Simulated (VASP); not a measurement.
OSZICAR of a VASP run on EuS (rock salt):

### OSZICAR
```
       N       E                     dE             d eps       ncg     rms          rms(c)
DAV:   1     0.595861850076E+02    0.59586E+02   -0.52942E+03   459   0.928E+02
DAV:   2    -0.647921772406E+01   -0.66065E+02   -0.61623E+02   669   0.270E+02
DAV:   3    -0.114738267482E+02   -0.49946E+01   -0.48573E+01   706   0.602E+01
DAV:   4    -0.115518231593E+02   -0.77996E-01   -0.77703E-01   698   0.619E+00
DAV:   5    -0.115539616895E+02   -0.21385E-02   -0.21365E-02   743   0.106E+00    0.156E+01
DAV:   6    -0.113227797269E+02    0.23118E+00   -0.69294E-01   696   0.506E+00    0.105E+01
DAV:   7    -0.113330501309E+02   -0.10270E-01   -0.15095E-01   757   0.263E+00    0.253E+00
DAV:   8    -0.113304650926E+02    0.25850E-02   -0.25784E-02   712   0.110E+00    0.936E-02
DAV:   9    -0.113305983771E+02   -0.13328E-03   -0.60024E-04   556   0.215E-01    0.969E-02
DAV:  10    -0.113306963216E+02   -0.97945E-04   -0.16121E-04   711   0.972E-02    0.562E-02
DAV:  11    -0.113306906250E+02    0.56966E-05   -0.48547E-05   698   0.434E-02    0.159E-02
DAV:  12    -0.113306907294E+02   -0.10447E-06   -0.17757E-06   527   0.121E-02
   1 F= -.11330691E+02 E0= -.11330691E+02  d E =-.113307E+02
```

Task: Which electronic solver shows in the log?

Result: It is blocked Davidson (ALGO = Normal, or the opening steps of other solvers). The INCAR had ALGO = Normal.

Task: Can the final energy be trusted as converged?

Result: The run converged. It stopped with EDIFF = 1E-6, NELM = 100, NSW = 60 and EDIFFG = -0.01 after 1 ionic step (PBEsol GGA, plane waves, VASP's PBE PAW potentials (set 64)). The 4f electrons are frozen in the core of the lanthanide potential, so 4f levels, which can set the real gap, and their magnetism are missing.

The compound is EuS in the rock salt structure. It was relaxed first, which changed the volume by -9 %. The start is the result of an earlier pass.
